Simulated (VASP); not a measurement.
# IF: screened Coulomb integrals of an active space by constrained RPA, by functional

IF, molecule in box, 2 atoms in the cell.

| Functional | Screened Coulomb integral, mean over all pairs of target states (eV) | Bare Coulomb integral, mean over all pairs (eV) | Time (s) |
|---|---|---|---|
| PBE | 7.88 | 9.56 | 66 |
| LDA | 7.92 | 9.60 | 54 |
| r2SCAN | 8.08 | 9.63 | 250 |
| PBE0 | 8.08 | 9.52 | 124 |

Limits: bands 6 and 7 have equal energies, and equal levels are mixed arbitrarily, so single integrals with them aren't fixed.

## Input of the first row

INCAR.step1:
```
SYSTEM = IF
  ENCUT = 490
  PREC = Accurate
  ISMEAR = -1
  SIGMA = 0.02
  LASPH = .TRUE.
  EDIFF = 1E-7
  GGA = PE
  ALGO = Normal
  NELM = 150
  LWAVE = .TRUE.
  LCHARG = .FALSE.
```

INCAR.step2, as INCAR.step1 but for:
```
- NELM = 150
+ NELM = 40
+ NELMIN = 12
+ NBANDS = 273
+ LOPTICS = .TRUE.
```

INCAR.step3:
```
SYSTEM = IF
  ENCUT = 490
  PREC = Accurate
  ISMEAR = -1
  SIGMA = 0.02
  LASPH = .TRUE.
  GGA = PE
  ALGO = CRPA
  NBANDS = 280
  ENCUTGW = 80
  PRECFOCK = Fast
  LOCALIZED_BASIS = BLOCH
  LWAVE = .FALSE.
  LCHARG = .FALSE.
  NCRPA_BANDS = 6 7 8
  NTARGET_STATES = 6 7 8
```

KPOINTS:
```
k-points
0
Gamma
  1 1 1
```

POSCAR:
```
IF
1.0
    9.0000000000      0.0000000000      0.0000000000
    0.0000000000      9.0000000000      0.0000000000
    0.0000000000      0.0000000000     10.9100000000
F I
1 1
Direct
    0.5000000000      0.5000000000      0.4124766700
    0.5000000000      0.5000000000      0.5875233300
```

Commands (each step's output is kept before the next begins):
```
cat potpaw_PBE.64/F_GW/POTCAR potpaw_PBE.64/I_GW/POTCAR > POTCAR
cp INCAR.step1 INCAR
mpirun -np 8 vasp_std > vasp.out
cp INCAR.step2 INCAR
mpirun -np 8 vasp_std > vasp.out
cp INCAR.step3 INCAR
mpirun -np 8 vasp_std > vasp.out
```

Changes of the last row against the first:
```
(all steps)
+ LHFCALC = True
+ AEXX = 0.25
```

VASP 6.6.1 took 66 s on 8 cores (Intel Xeon Platinum 8488C (Sapphire Rapids)), a shared host.
